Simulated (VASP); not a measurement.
# Dy in VASP: single point with PBE

Aim: the single point of Dy with PBE.

Everything below comes from runs of VASP 6.6.1. Logs are shortened: lines on timing, memory, paths and dates and some standing lists are left out, and cuts for length are marked.

## (1) The cell of the first run

The cell holds a cluster in a box, 1 atom: a = 8.500 Å, b = 8.500 Å, c = 8.500 Å, α = 90.00°, β = 90.00°, γ = 90.00°.

## (2) Single point, PBE

INCAR reads:

```
PREC = Accurate
ENCUT = 520
EDIFF = 1E-6
ISMEAR = -1
SIGMA = 0.1
LREAL = False
LASPH = True
NELM = 200
ALGO = Normal
ISIF = 2
LWAVE = False
LCHARG = False
GGA = PE
NBANDS = 16
GGA_COMPAT = False
LMAXMIX = 6
```

KPOINTS reads:

```
regular mesh
0
Gamma
  1 1 1
```

POSCAR reads:

```
Dy
1.0
    8.5000000000      0.0000000000      0.0000000000
    0.0000000000      8.5000000000      0.0000000000
    0.0000000000      0.0000000000      8.5000000000
Dy
1
Direct
    0.5100000000      0.5200000000      0.4900000000
```

Potentials or basis: VASP PAW PBE potentials, release 64 (Dy).

Run with:

```console
> cat potpaw_PBE.64/Dy/POTCAR > POTCAR
> mpirun -np 1 vasp_gam > vasp.out
```

OUTCAR:

```text
PREC = Accurate
   ENCUT = 520
   EDIFF = 1E-6
   ISMEAR = -1
   LREAL = False
   LASPH = True
   NELM = 200
   ISIF = 2
   GGA = PE

 ion  position               nearest neighbor table
   1  0.510  0.520  0.490-

  LATTYP: Found a simple cubic cell.
 ALAT       =     8.5000000000

  Lattice vectors:

 A1 = (   8.5000000000,   0.0000000000,   0.0000000000)
 A2 = (   0.0000000000,   8.5000000000,   0.0000000000)
 A3 = (   0.0000000000,   0.0000000000,   8.5000000000)

Analysis of symmetry for initial positions (statically):
=====================================================================
 Subroutine PRICEL returns:
 Original cell was already a primitive cell.

 Routine SETGRP: Setting up the symmetry group for a
 simple cubic supercell.

 Subroutine GETGRP returns: Found 48 space group operations
 (whereof  2 operations were pure point group operations)
 out of a pool of 48 trial point group operations.

The static configuration has the point symmetry C_1h.
 The point group associated with its full space group is O_h .

Analysis of symmetry for dynamics (positions and initial velocities):
=====================================================================
 Subroutine PRICEL returns:
 Original cell was already a primitive cell.

 Routine SETGRP: Setting up the symmetry group for a
 simple cubic supercell.

 Subroutine GETGRP returns: Found 48 space group operations
 (whereof  2 operations were pure point group operations)
 out of a pool of 48 trial point group operations.

The dynamic configuration has the point symmetry C_1h.
 The point group associated with its full space group is O_h .

 Subroutine INISYM returns: Found 48 space group operations
 (whereof  2 operations are pure point group operations),
 and found     1 'primitive' translations

----------------------------------------------------------------------------------------

                                     Primitive cell

  volume of cell :     614.1250

  direct lattice vectors                    reciprocal lattice vectors
[... 49 lines left out ...]
   NGX,Y,Z   is equivalent  to a cutoff of  12.52, 12.52, 12.52 a.u.
   NGXF,Y,Z  is equivalent  to a cutoff of  25.03, 25.03, 25.03 a.u.
 SYSTEM =  unknown system
   PREC   = accura    normal or accurate (medium, high low for compatibility)
   ISTART =      0    job   : 0-new  1-cont  2-samecut
   ICHARG =      2    charge: 1-file 2-atom 10-const
   ISPIN  =      1    spin polarized calculation?
   LNONCOLLINEAR =      F non collinear calculations
   LSORBIT =      F    spin-orbit coupling
   LASPH  =      T    aspherical Exc in radial PAW
   ENCUT  =  520.0 eV  38.22 Ry    6.18 a.u.  15.80 15.80 15.80*2*pi/ulx,y,z
   NELM   =    200;   NELMIN=  2; NELMDL= -5     # of ELM steps
   EDIFF  = 0.1E-05   stopping-criterion for ELM
   LREAL  =      F    real-space projection
   EDIFFG = 0.1E-04   stopping-criterion for IOM
   NSW    =      0    number of steps for IOM
   IBRION =     -1    ionic relax: 0-MD 1-quasi-New 2-CG
   NFREE  =      0    steps in history (QN), initial steepest desc. (CG)
   ISIF   =      2    stress and relaxation
   ISYM   =      2    0-nonsym 1-usesym 2-fastsym
   POTIM  = 0.5000    time-step for ionic-motion
   TEBEG  =    0.0;   TEEND  =   0.0 temperature during run
   PSTRESS=    0.0 pullay stress
   NELECT =      20.0000    total number of electrons
   NUPDOWN=      -1.0000    fix difference up-down
   EMIN   =  10.00;   EMAX   =-10.00  energy-range for DOS
   EFERMI =   0.00;   METHOD = LEGACY
   ISMEAR =    -1;   SIGMA  =   0.10  broadening in eV -4-tet -1-fermi 0-gaus
   EFERMI_NEDOS =   21; number of points for ismear=-14 and -15
   IALGO  =     38    algorithm
   IMIX   =      4    mixing-type and parameters
     AMIX     =   0.40;   BMIX     =  1.00
     AMIX_MAG =   1.60;   BMIX_MAG =  1.00
  volume/ion in A,a.u.               =     614.12      4144.32
  Fermi-wavevector in a.u.,A,eV,Ry     =   0.522796  0.987942  3.718691  0.273316
  Thomas-Fermi vector in A             =   1.541772
   LORBIT       =      0    0 simple, 1 ext, 2 COOP (PROOUT), +10 PAW based schemes
   GGA     = PE    functional components
   LHFCALC =     F    Hartree Fock is set to
   AEXX    =    0.0000 exact exchange contribution
   IVDW    =     0    specifies the selected vdW correction
   LEPSILON=     F    determine dielectric tensor
   LRPA    =     F    only Hartree local field effects (RPA)
 non-spin polarized calculation
  energy-cutoff  :      520.00
  volume of cell :      614.12
 maximum number of plane-waves:      8260
 NGX is ok and might be reduce to    64
   NGX = 31   NGY = 31   NGZ = 31

 number of electron      19.9999998 magnetization

 Free energy of the ion-electron system (eV)
  ---------------------------------------------------
  ext. energy  EPLUGINS =         0.00000000
  ---------------------------------------------------
  free energy    TOTEN  =        -2.55582536 eV

  energy without entropy =       -1.71777487  energy(sigma->0) =       -2.13680011

 E-fermi :  -2.6805     XC(G=0):  -2.1137

 val. band max:       -2.7720392537   @ k =   0.0000   0.0000   0.0000
 cond. band min:      -0.9961549041   @ k =   0.0000   0.0000   0.0000
 fundamental gap:      1.7758843496
 Fermi energy:        -2.6805099545

 k-point     1 :       0.0000    0.0000    0.0000
  band No.  band energies     occupation
      1     -48.7387      2.00000
      2     -25.1607      2.00000
      3     -25.1607      2.00000
      4     -25.1607      2.00000
      5      -3.4961      1.99943
      6      -2.7723      1.42917
[... 8 lines left out ...]
     15      -0.8251      0.00000
     16      -0.8251      0.00000

------------------------ aborting loop because EDIFF is reached ----------------------------------------

  FORCE on cell =-STRESS in cart. coord.  units (eV):
  Direction    XX          YY          ZZ          XY          YZ          ZX
  --------------------------------------------------------------------------------------
  -------------------------------------------------------------------------------------
  Total       -0.3474837     -0.3474837     -0.3474837     -0.0000000      0.0000000     -0.0000000
  in kB       -0.9065425     -0.9065425     -0.9065425     -0.0000000      0.0000000     -0.0000000
  external PRESSURE =      -0.9065425 kB  Pullay stress =       0.0000000 kB

 VOLUME and BASIS-vectors are now :
 -----------------------------------------------------------------------------
  energy-cutoff  :      520.00
  volume of cell :      614.12
      direct lattice vectors                 reciprocal lattice vectors
     8.500000000  0.000000000  0.000000000     0.117647059  0.000000000  0.000000000
     0.000000000  8.500000000  0.000000000     0.000000000  0.117647059  0.000000000
     0.000000000  0.000000000  8.500000000     0.000000000  0.000000000  0.117647059

 POSITION                                       TOTAL-FORCE (eV/Angst)
 -----------------------------------------------------------------------------------
      4.33500      4.42000      4.16500         0.000000      0.000000      0.000000
 -----------------------------------------------------------------------------------
    total drift:                                0.000138     -0.000046     -0.000138

  FREE ENERGIE OF THE ION-ELECTRON SYSTEM (eV)
  ---------------------------------------------------
  free  energy   TOTEN  =        -2.5558253570 eV

  energy  without entropy=       -1.7177748705  energy(sigma->0) =       -2.13680011
```

stdout:

```text
POSCAR found type information on POSCAR Dy
 POSCAR found :  1 types and       1 ions
 scaLAPACK will be used
 LDA part: xc-table for (Slater+PW92), standard interpolation
 POSCAR, INCAR and KPOINTS ok, starting setup
 FFT: planning ... GRIDC
 FFT: planning ... GRID_SOFT
 FFT: planning ... GRID
 WAVECAR not read
 entering main loop
```

It took 2.2 min on 1 thread of Intel Xeon Platinum 8559C (Emerald Rapids), shared host; peak memory 0.52 GiB.

What came out:

| Item | Value |
| --- | --- |
| Free energy | -2.5558 eV |
| Gap between the frontier levels | zero (filled and empty bands touch) |

Caveat: spin-orbit coupling is left out, which moves the levels of the heavy elements. Spin polarisation is off, so any magnetic state and its effect on volume and gap are missing.
